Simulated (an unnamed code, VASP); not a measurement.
**Se (dimer Se chain): VASP beside the unnamed code**

Wanted: the spread between two codes on one cell, functional and k mesh. The structure shown is the start of the unnamed-code relaxation below; VASP solves that cell, so the two are compared at the walk's first step. Other levels of theory on this material are compared in a session of their own.

Method: plane waves, with VASP 6.6.1 beside it; LDA and RPBE, in the unnamed code.

## 1. Set-up

The cell holds 2 atoms: 2 Se. Cell: a = 7.500 Å, b = 7.500 Å, c = 4.560 Å, α = 90.0°, β = 90.0°, γ = 90.0°. Vacuum lies along a and b. The structure's axis is c.

## 2. The unnamed code: relaxation, LDA

The unnamed code runs on its default PAW (the set named soft_2) files.

The two programs are compared at the cell with which this relaxation starts, whose forces are those of its first step.

Contents of input.yaml:

```yaml
crystal:
  lattice:
    - [7.5, 0.0, 0.0]
    - [0.0, 7.5, 0.0]
    - [0.0, 0.0, 4.56]
  atoms:
    - { symbol: Se, position: [0.5, 0.5, 0.0], spin: 0.3 }
    - { symbol: Se, position: [0.5, 0.5, 0.45], spin: 0.3 }
magnetization:
  spin_polarized: true
kpoints:
  mp_grid: { grid: [1, 1, 18] }
scf:
  occupations: { method: fermi_dirac, width: 0.05 }
hamiltonian:
  xc: lda
relax:
  cell: { fix: [a, b, alpha, beta, gamma] }
  max_steps: 60
```

Started as:

```bash
$ dft run input.yaml --threads 4 --pin off --max-ram 8192MiB --backend cpu --events-out ev --progress --plain --runs-dir out
```

Numbers of over 12 decimals in the logs are rounded to 6 here.

The log of the run:

```text
Engine: dft, aarch64-unknown-linux-gnu
Pseudopotentials: kind: paw
Pseudopotential: Se, paw, valence charge 16, recommended cutoff 420 eV (normal), Se.paw
Functional definition: SPW92
  exchange = slater_x
  correlation = pw_c
Crystal: 2 atoms, lattice volume = 256.500 Å³
Basis set: ecut = 420 eV, 5039 PW (Γ)
Bands: 21, of which v1, the nominal top of the filled ones, is band 16 counted from 1 (15 counted from 0)
Symmetry: 16 space group operations
Space group: P4/mmm (ITA 123), of the structure as read, at distance tolerance 6.4e-5 Å
Magnetic group: BNS 123.339 (UNI 999), of the structure as read, at distance tolerance 6.4e-5 Å
k-points: 10 of 18
Non-local potential: Se, projectors of the file, l = 0: 2, l = 1: 2, l = 2: 3, l = 3: 1
PAW form: soft (Blöchl's): semilocal exchange-correlation on the pseudo side does not see the compensation charge
PAW frozen core: Se, regenerated for the run's functional, and the local potential with it (the file was generated under x = pbe(κ = 0.804, μ = 0.219515), c = pbe(β = 0.066725))
PAW one-centre angular grid: Se, 590 points (default); XC on 64 Gauss nodes
Initial density: superposition of atomic densities (neutral atoms: chi_scale 0, normalization atom)
Starting moments: Σ|m| = 0.6 μB on 2 of 2 sites
Initial wavefunctions: pseudopotential atomic-orbital guess
Functional: x = slater, c = lda
iter 1 solved again at ethr=4.72e-4 eV; its pass at ethr=3.10e-3 eV (dr2=1.51e-1 eV) is discarded
SCF iter   1: F=—  HF=-10764.569586 eV  |F-HF|=—  |Δ(HF+E_count)|=         —  Δρ=1.14e-2 (↑1.14e-2 ↓1.10e-2)  dr2=1.55e-1  dr2_m=2.59e-1  M=0.023 μB ∫|m|=0.029 μB  β_m=0.30  ethr=4.72e-4  ⟨swp⟩=1.0  Hψ=2674  notcnv=0
preconditioner: auto → Resta (q_TF=auto, 1.929 Å⁻¹)  ε∞=1.6  [insulator: Δε(μ)=0.275 eV  Ē_g=9.294 eV  σ=0.050 eV  W_gap=0.88  n_scr=38 (ndim 8)  ℏωp=7.3 eV  f_vac=0.711  D(μ)=0.58/eV (n_scr^D=0)  ε∞_Penn≈1.6  vacuum switching on, ρ_ref=6.3e-3 e/Å³]
spin=Collinear: Resta preconditioning applied to the charge; magnetization (m = ρ↑ − ρ↓) channel mixes plain (no charge-response kernel on spin).
SCF iter   2: F=—  HF=-10764.551161 eV  |F-HF|=—  |Δ(HF+E_count)|=   1.84e-2  Δρ=8.02e-3 (↑8.02e-3 ↓7.61e-3)  dr2=6.15e-2  dr2_m=1.28e-1  M=0.015 μB ∫|m|=0.020 μB  β_m=0.30  ethr=4.72e-4  ⟨swp⟩=2.2  Hψ=534  notcnv=0
SCF iter   3: F=—  HF=-10764.543087 eV  |F-HF|=—  |Δ(HF+E_count)|=   8.07e-3  Δρ=5.28e-3 (↑5.28e-3 ↓5.10e-3)  dr2=1.88e-3  dr2_m=6.28e-2  M=0.010 μB ∫|m|=0.014 μB  β_m=0.30  ethr=1.92e-4  ⟨swp⟩=2.6  Hψ=652  notcnv=0
SCF iter   4: F=—  HF=-10764.546669 eV  |F-HF|=—  |Δ(HF+E_count)|=   3.58e-3  Δρ=3.65e-3 (↑3.61e-3 ↓3.65e-3)  dr2=2.94e-4  dr2_m=3.09e-2  M=0.007 μB ∫|m|=0.011 μB  β_m=0.30  ethr=5.87e-6  ⟨swp⟩=2.0  Hψ=893  notcnv=0
SCF iter   5: F=—  HF=-10764.548658 eV  |F-HF|=—  |Δ(HF+E_count)|=   1.99e-3  Δρ=2.56e-3 (↑2.53e-3 ↓2.56e-3)  dr2=4.94e-5  dr2_m=1.52e-2  M=0.005 μB ∫|m|=0.008 μB  β_m=0.30  ethr=9.19e-7  ⟨swp⟩=2.5  Hψ=640  notcnv=0
SCF iter   6: F=—  HF=-10764.549625 eV  |F-HF|=—  |Δ(HF+E_count)|=   9.66e-4  Δρ=1.79e-3 (↑1.79e-3 ↓1.79e-3)  dr2=1.72e-6  dr2_m=7.51e-3  M=0.004 μB ∫|m|=0.006 μB  β_m=0.30  ethr=1.54e-7  ⟨swp⟩=2.4  Hψ=711  notcnv=0
SCF iter   7: F=—  HF=-10764.550119 eV  |F-HF|=—  |Δ(HF+E_count)|=   4.94e-4  Δρ=1.26e-3 (↑1.25e-3 ↓1.26e-3)  dr2=6.58e-7  dr2_m=3.70e-3  M=0.003 μB ∫|m|=0.004 μB  β_m=0.30  ethr=5.37e-9  ⟨swp⟩=2.0  Hψ=744  notcnv=0
Mixer restart at iter 7: flushing history
spin-set hold released at iteration 7 (site moments contracting): the magnetisation degrees of freedom join the quasi-Newton model from the next iteration; the mixer history was flushed
SCF iter   8: F=—  HF=-10764.550367 eV  |F-HF|=—  |Δ(HF+E_count)|=   2.49e-4  Δρ=8.82e-4 (↑8.80e-4 ↓8.82e-4)  dr2=3.27e-7  dr2_m=1.82e-3  M=0.002 μB ∫|m|=0.003 μB  β_m=0.65  ethr=2.06e-9  ⟨swp⟩=2.0  Hψ=744  notcnv=0
SCF iter   9: F=—  HF=-10764.550621 eV  |F-HF|=—  |Δ(HF+E_count)|=   2.53e-4  Δρ=1.26e-5 (↑1.26e-5 ↓1.21e-5)  dr2=5.04e-9  dr2_m=3.58e-7  M=0.000 μB ∫|m|=0.000 μB  β_m=0.82  ethr=3.13e-10  ⟨swp⟩=3.0  Hψ=1860  notcnv=0
SCF iter  10: F=—  HF=-10764.550621 eV  |F-HF|=—  |Δ(HF+E_count)|=   1.77e-7  Δρ=3.18e-6 (↑3.12e-6 ↓3.18e-6)  dr2=9.49e-10  dr2_m=2.32e-8  M=0.000 μB ∫|m|=0.000 μB  β_m=0.91  ethr=1.58e-11  ⟨swp⟩=4.0  Hψ=1227  notcnv=0
SCF iter  11: F=—  HF=-10764.550621 eV  |F-HF|=—  |Δ(HF+E_count)|=   1.75e-8  Δρ=3.98e-7 (↑3.98e-7 ↓2.76e-7)  dr2=1.30e-9  dr2_m=1.13e-10  M=0.000 μB ∫|m|=0.000 μB  β_m=0.77  ethr=2.97e-12  ⟨swp⟩=3.4  Hψ=1148  notcnv=0
SCF iter  12: F=—  HF=-10764.550621 eV  |F-HF|=—  |Δ(HF+E_count)|=   1.24e-9  Δρ=1.50e-7 (↑1.34e-7 ↓1.50e-7)  dr2=1.33e-11  dr2_m=4.63e-11  M=0.000 μB ∫|m|=0.000 μB  β_m=0.86  ethr=2.97e-12  ⟨swp⟩=3.0  Hψ=1140  notcnv=0
[...]
SCF iter   3: F=—  HF=-10764.877664 eV  |F-HF|=—  |Δ(HF+E_count)|=   1.12e-7  Δρ=3.49e-6 (↑3.14e-6 ↓3.49e-6)  dr2=9.75e-9  dr2_m=2.41e-8  M=-0.000 μB ∫|m|=0.000 μB  β_m=0.61  ethr=4.47e-9  ⟨swp⟩=2.0  Hψ=540  notcnv=0
iter 4 did not close the SCF: its close was put off for a magnetic moment that had not settled (scf_convergence_deferred on its scf_iter line)
SCF iter   4: F=-10764.877664 eV  HF=-10764.877664 eV  |F-HF|=5.84e-10  |Δ(HF+E_count)|=   1.55e-8  Δρ=8.02e-7 (↑6.04e-7 ↓8.02e-7)  dr2=1.01e-9  dr2_m=9.31e-10  M=-0.000 μB ∫|m|=0.000 μB  β_m=0.77  ethr=2.89e-11  ⟨swp⟩=4.2  Hψ=1451  notcnv=0
SCF iter   5: F=-10764.877664 eV  HF=-10764.877664 eV  |F-HF|=7.28e-12  |Δ(HF+E_count)|=  7.79e-10  Δρ=6.87e-8 (↑6.87e-8 ↓5.40e-8)  dr2=1.27e-11  dr2_m=6.79e-12  M=-0.000 μB ∫|m|=0.000 μB  ethr=3.15e-12  ⟨swp⟩=2.0  Hψ=1315  notcnv=0
the starting moments were not kept: the SCF closed with an absolute magnetisation of 1.1e-6 μB, where they sum to 0.6 μB in size (2 sites). That is at most 0.1 of that sum. Measured as dr2_m measures the in/out step, that magnetisation stands 1.8e-13 eV from none, at or under the dr2_threshold of 9.2e-9 eV: it is no larger than a step whose dr2_m would equal this threshold.
SCF 5 converged in 5 iterations: F = -10764.877664 eV  dr2 = 1.27e-11
relax step   5: F+E_penalty+E_count = -10764.87766375 eV  Δ(F+E_penalty+E_count) = -2.598e-5 eV  max|allowed force component| = 4.244e-3 eV/Å  Δτ_max = 0.0011 Å  P = +0.051 GPa  Ω = 268.094 Å³  energy of the carried Pulay correction = -4.230e-4 eV  fix = [a, b, alpha, beta, gamma]  reactions: a +0.079, b +0.079 GPa  (5 SCF iters, dr2 threshold 9.24e-9 eV, accepted)
[...]
relax step   6: F+E_penalty+E_count = -10764.87766493 eV  Δ(F+E_penalty+E_count) = -1.178e-6 eV  max|allowed force component| = 1.525e-4 eV/Å  Δτ_max = 0.0001 Å  P = +0.053 GPa  Ω = 268.084 Å³  energy of the carried Pulay correction = -4.227e-4 eV  fix = [a, b, alpha, beta, gamma]  reactions: a +0.079, b +0.079 GPa  (5 SCF iters, accepted)
[...]
relax step   7: F+E_penalty+E_count = -10764.87804496 eV  Δ(F+E_penalty+E_count) = -3.800e-4 eV  max|allowed force component| = 1.803e-4 eV/Å  Δτ_max = 0.0000 Å  P = +0.052 GPa  Ω = 268.084 Å³  fix = [a, b, alpha, beta, gamma]  reactions: a +0.079, b +0.079 GPa  stress off target by 8.43e-4 GPa on what of the cell is left free  SCF on the basis re-selected at this cell (its energy is not comparable with the rows above)  (6 SCF iters)
basis re-selected at this cell: Δ(F+E_penalty+E_count) = -3.800e-4 eV, ΔP = -0.001 GPa vs the last step (what re-selecting the basis moved, of the pressure what is left beyond the Pulay correction that the steps carried, after the strain that the cell walked since its last selection, with what the two solves' SCF thresholds leave and, on support functions, any second-order correction that the steps lacked; it is no m [...]
SCF converged after 6 iterations
Magnetization: -0.0000 μB (16.0000 up, 16.0000 down)
Absolute magnetization: 0.0000 μB (∫|ρ↑−ρ↓|, with the PAW one-centre terms)
Spin contamination: 0.0000 ħ² per cell (⟨S²⟩ above its minimum at these occupations)
Per-site moments (μB) at R_I (Å): [(-6.636388523384951e-11, 0.917163), (-6.636410432273515e-11, 0.917163)]
Free energy (F): -10764.878045 eV
Harris-Foulkes:  -10764.878045 eV  (|F-HF|=9.70e-10)
Internal energy: -10764.871104 eV  (E = F + TS)
E sigma→0 (E₀):  -10764.874574 eV
Entropy (-TS):   -0.006941 eV (-3.471 meV/atom)
Fermi energy:    -3.153284 eV
--- Per-component energies (eV) ---
  E_band       = -1132.226598
  E_kinetic    = 234.975150
  E_local      = -9812.622896  (includes V_loc(G=0)·N_el)
  E_nonlocal   = -1175.931541
  E_hartree    = 4694.935188
  E_xc         = -204.183288
  E_vxc        = -192.999521  (∫ρ·V_xc dr)
  E_paw        = -3655.125667  (= ΣΔE_a)
  E_vpaw       = 424.483080  (= ΣTr[D̂ρ^β])
  E_aug_tail   = -0.001197  (compensation charges beyond the density's cutoff)
  E_ewald      = -851.351577
  E_core_change = 4.434725  (= ΣΔE_core)
  E_smearing   = -0.006941  (= −TS)
  E_closure    = -0.000000  (closes the sum)
  Σ components = -10764.878045   (vs F -10764.878045, Δ=0.00e0)
--- Forces (eV/Å), atoms counted from 1 ---
  atom   1  Se     0.00000000     0.00000000    -0.00018032
  atom   2  Se     0.00000000     0.00000000     0.00018032
  max |Σ_I F_I| component: 0.00e0 eV/Å
--- Stress (GPa, compression-positive) ---
        0.079111       0.000000       0.000000
        0.000000       0.079111       0.000000
        0.000000       0.000000      -0.000843
  P = ⅓ Tr σ = 0.0525 GPa (0.525 kbar)
--- Relaxed structure (6 steps of the walk, 6 accepted, 1 SCFs on fresh bases) ---
  F+E_penalty+E_count = -10764.87804496 eV   max|allowed force component| = 1.803e-4 eV/Å   (the final SCF, on the basis selected at the relaxed cell)
  cell:  # Å, volume = 268.0845 Å³
    - [7.5, 0.0, 0.0]
    - [0.0, 7.5, 0.0]
    - [0.0, 0.0, 4.765947]
  atoms:
    - { symbol: Se, position: [0.500000, 0.500000, -0.00826159] }
    - { symbol: Se, position: [0.500000, 0.500000, 0.458262] }
```

It took 10 s on 4 threads of Arm Neoverse V2, shared host.

## 3. VASP: single point, LDA, start cell

The same cell, functional (in two slightly different forms), mesh and smearing now go to VASP, with its own data sets.

Lines of VASP's logs that name or quote its potential files are left out.

Contents of INCAR:

```
SYSTEM = Se
PREC = Accurate
ENCUT = 400
EDIFF = 1E-06
NELM = 200
ISMEAR = -1
SIGMA = 0.05
LREAL = .FALSE.
ALGO = Normal
GGA = CA
NBANDS = 13
ISPIN = 2
MAGMOM = -0 -0
LORBIT = 11
LWAVE = .FALSE.
LCHARG = .FALSE.
ISIF = 2
LASPH = .TRUE.
GGA_COMPAT = .FALSE.
KPAR = 2
```

Contents of POSCAR:

```
Se
1.0
    7.5000000000      0.0000000000      0.0000000000
    0.0000000000      7.5000000000      0.0000000000
    0.0000000000      0.0000000000      4.5600000000
Se
2
Direct
    0.5000000000      0.5000000000      0.0000000000
    0.5000000000      0.5000000000      0.4500000000
```

Contents of KPOINTS:

```
Automatic mesh
0
Gamma
1 1 18
0 0 0
```

The projector-augmented-wave data sets are Se (LDA family, release 64).

Started as:

```bash
$ mpirun -np 2 vasp_std
```

The log of the run:

```text
[banner, memory and clock lines left out]
running    2 mpi-ranks, on    1 nodes
 distrk:  each k-point on    1 cores,    2 groups
 distr:  one band on    1 cores,    1 groups

 POSCAR found type information on POSCAR Se
 POSCAR found :  1 types and       2 ions
 LDA part: xc-table for (Slater(with rela. corr.)+CA(PZ))
 , standard interpolation
 POSCAR, INCAR and KPOINTS ok, starting setup
 FFT: planning ... GRIDC
 FFT: planning ... GRID_SOFT
 FFT: planning ... GRID
 WAVECAR not read
 entering main loop
       N       E                     dE             d eps       ncg     rms          rms(c)
DAV:   1     0.758695959221E+02    0.75870E+02   -0.31907E+03   520   0.502E+02
DAV:   2     0.272597648556E+01   -0.73144E+02   -0.68129E+02   830   0.104E+02
DAV:   3    -0.620560074129E+01   -0.89316E+01   -0.88415E+01   675   0.458E+01
DAV:   4    -0.639591934685E+01   -0.19032E+00   -0.19016E+00   631   0.782E+00
DAV:   5    -0.639859889792E+01   -0.26796E-02   -0.26793E-02   748   0.870E-01    0.753E+00
DAV:   6    -0.635080165561E+01    0.47797E-01   -0.33891E-02   648   0.912E-01    0.435E+00
DAV:   7    -0.633100544831E+01    0.19796E-01   -0.47458E-02   645   0.106E+00    0.234E-01
DAV:   8    -0.633145759993E+01   -0.45215E-03   -0.21873E-03   605   0.266E-01    0.580E-02
DAV:   9    -0.633194559465E+01   -0.48799E-03   -0.14776E-04   631   0.696E-02    0.271E-02
DAV:  10    -0.633237946631E+01   -0.43387E-03   -0.29155E-05   647   0.265E-02    0.161E-02
DAV:  11    -0.633264437694E+01   -0.26491E-03   -0.19959E-05   615   0.169E-02    0.921E-03
DAV:  12    -0.633283604499E+01   -0.19167E-03   -0.27666E-05   595   0.193E-02    0.684E-03
DAV:  13    -0.633289035948E+01   -0.54314E-04   -0.21413E-06   672   0.622E-03    0.304E-03
DAV:  14    -0.633292064303E+01   -0.30284E-04   -0.90352E-07   591   0.374E-03    0.130E-03
DAV:  15    -0.633293246032E+01   -0.11817E-04   -0.38619E-07   615   0.239E-03    0.812E-04
DAV:  16    -0.633293567707E+01   -0.32168E-05   -0.78431E-08   589   0.109E-03    0.593E-04
DAV:  17    -0.633293728509E+01   -0.16080E-05   -0.87037E-08   580   0.112E-03    0.363E-04
DAV:  18    -0.633293737313E+01   -0.88047E-07   -0.57014E-09   578   0.320E-04
   1 F= -.63329374E+01 E0= -.63305931E+01  d E =-.468857E-02  mag=    -0.0000
```

Parts of OUTCAR (step 3):

```text
ion  position               nearest neighbor table
   1  0.500  0.500  0.000-   2 2.05   2 2.51
   2  0.500  0.500  0.450-   1 2.05   1 2.51

  LATTYP: Found a simple tetragonal cell.
 ALAT       =     7.5000000000
 C/A-ratio  =     0.6080000000

 Subroutine GETGRP returns: Found 16 space group operations
 (whereof  8 operations were pure point group operations)

The static configuration has the point symmetry C_4v.
 The point group associated with its full space group is D_4h.

 Found     10 irreducible k-points:

   k-points           NKPTS =     10   k-points in BZ     NKDIM =     10   number of bands    NBANDS=     13

   dimension x,y,z NGX =    50 NGY =   50 NGZ =   30
   dimension x,y,z NGXF=   100 NGYF=  100 NGZF=   60

   ENCUT  =  400.0 eV  29.40 Ry    5.42 a.u.  12.23 12.23  7.44*2*pi/ulx,y,z

   NELECT =      12.0000    total number of electrons

 k-points in reciprocal lattice and weights: Automatic mesh
   0.00000000  0.00000000  0.00000000       0.056
   0.00000000  0.00000000  0.05555556       0.111
   0.00000000  0.00000000  0.11111111       0.111
   0.00000000  0.00000000  0.16666667       0.111
   0.00000000  0.00000000  0.22222222       0.111
   0.00000000  0.00000000  0.27777778       0.111
   0.00000000  0.00000000  0.33333333       0.111
   0.00000000  0.00000000  0.38888889       0.111
   0.00000000  0.00000000  0.44444444       0.111
   0.00000000  0.00000000  0.50000000       0.056

 average (electrostatic) potential at core
       1 -68.3792       2 -68.3792

 E-fermi :  -3.5521

 spin component 1
 k-point     1 :       0.0000    0.0000    0.0000
  band No.  band energies     occupation
      1     -19.5197      1.00000
      2     -12.7637      1.00000
      3     -10.5196      1.00000
      4      -7.3963      1.00000
      5      -7.3963      1.00000
      6      -2.3936      0.00000
      7      -2.3936      0.00000
      8       0.0632      0.00000
      9       1.8595      0.00000
     10       2.8666      0.00000
    ...

 k-point     2 :       0.0000    0.0000    0.0556
  band No.  band energies     occupation
      1     -19.5040      1.00000
      2     -12.9725      1.00000
      3     -10.2645      1.00000
      4      -7.3776      1.00000
      5      -7.3776      1.00000
      6      -2.4712      0.00000
      7      -2.4712      0.00000
      8       0.0847      0.00000
      9       1.8816      0.00000
     10       2.8882      0.00000
    ...

 k-point     3 :       0.0000    0.0000    0.1111
  band No.  band energies     occupation
      1     -19.4575      1.00000
      2     -13.4324      1.00000
      3      -9.6658      1.00000
      4      -7.3220      1.00000
      5      -7.3220      1.00000
      6      -2.6864      0.00000
      7      -2.6864      0.00000
      8       0.1488      0.00000
      9       1.9476      0.00000
     10       2.9532      0.00000
    ...

 k-point     4 :       0.0000    0.0000    0.1667
  band No.  band energies     occupation
      1     -19.3822      1.00000
      2     -13.9568      1.00000
      3      -8.9096      1.00000
      4      -7.2308      1.00000
      5      -7.2308      1.00000
      6      -2.9980      0.00002
      7      -2.9980      0.00002
      8       0.2549      0.00000
      9       2.0577      0.00000
     10       3.0614      0.00000
    ...

 k-point     5 :       0.0000    0.0000    0.2222
  band No.  band energies     occupation
      1     -19.2820      1.00000
      2     -14.4707      1.00000
      3      -8.0715      1.00000
      4      -7.1067      1.00000
      5      -7.1067      1.00000
      6      -3.3621      0.02189
      7      -3.3621      0.02189
      8       0.4003      0.00000
      9       2.2116      0.00000
     10       3.2124      0.00000
    ...

 k-point     6 :       0.0000    0.0000    0.2778
  band No.  band energies     occupation
    ...
      3      -7.1845      1.00000
      4      -6.9546      1.00000
      5      -6.9546      1.00000
      6      -3.7421      0.97811
      7      -3.7421      0.97811
      8       0.5749      0.00000
      9       2.3162      0.00000
     10       2.4092      0.00000
     11       3.4057      0.00000
     12       3.8200      0.00000
    ...

  Total        0.1095501      0.1095501     11.1351259      0.0000000      0.0000000      0.0000000
  in kB        0.6842835      0.6842835     69.5533967      0.0000000      0.0000000      0.0000000
  external PRESSURE =      23.6406546 kB  Pullay stress =       0.0000000 kB

  energy-cutoff  :      400.00
  volume of cell :      256.50
      direct lattice vectors                 reciprocal lattice vectors
     7.500000000  0.000000000  0.000000000     0.133333333  0.000000000  0.000000000
     0.000000000  7.500000000  0.000000000     0.000000000  0.133333333  0.000000000
     0.000000000  0.000000000  4.560000000     0.000000000  0.000000000  0.219298246

 POSITION                                       TOTAL-FORCE (eV/Angst)
 -----------------------------------------------------------------------------------
      3.75000      3.75000      0.00000         0.000000      0.000000     -3.471443
      3.75000      3.75000      2.05200         0.000000     -0.000000      3.471443
 -----------------------------------------------------------------------------------
    total drift:                                0.000000     -0.000000     -0.000000

  FREE ENERGIE OF THE ION-ELECTRON SYSTEM (eV)
  ---------------------------------------------------
  free  energy   TOTEN  =        -6.3329373731 eV

  energy  without entropy=       -6.3282488033  energy(sigma->0) =       -6.33059309

 total charge
# of ion       s       p       d       tot
------------------------------------------
    1        1.518   2.277   0.092   3.887
    2        1.518   2.277   0.092   3.887
--------------------------------------------------
tot          3.035   4.553   0.185   7.773

 magnetization (x)
# of ion       s       p       d       tot
------------------------------------------
    1       -0.000  -0.000   0.000  -0.000
    2       -0.000  -0.000   0.000  -0.000
--------------------------------------------------
tot         -0.000  -0.000   0.000  -0.000

[... 1 further part left out ...]
```

## 4. Side by side

Known differences besides the potentials themselves: the two LDA forms differ slightly; the data sets hold 32 valence electrons in the unnamed code (on its default PAW (the set named soft_2) files) and 12 in VASP; the cutoff is 420 eV in the unnamed code and 400 eV in VASP; VASP's log shows a relativistic correction to its local exchange, the unnamed code's none. Total energies have different zeros and are not compared.

Forces (eV/Å; atoms numbered as in POSCAR):

```
atom       unnamed x, y, z          VASP x, y, z
 Se1  0.000, 0.000, -3.319  0.000, 0.000, -3.471
 Se2   0.000, 0.000, 3.319   0.000, 0.000, 3.471
```

The forces differ by 88 meV/Å r.m.s., which is 4.4 % of the r.m.s. force of 2.004 eV/Å (both taken over all components). Moments aren't recorded for both runs of this pair, so they may hold unlike magnetic states.

(Part 1 of 2 ends here.)

[Lines on the potential files, build, host, timing and source positions are cut from VASP's logs without a mark.]

[Logs are printed without paths, hosts, clocks, repeated set-up lines and the standing remarks that a program may print on its own settings, such as how far it seeks lower states.]

[Hosts, paths, dates, database ids (printed as entryN), source tags and the programs' standing remarks are cut or masked in the printed files.]

[VASP runs that did not converge can be left out without a line of their own.]
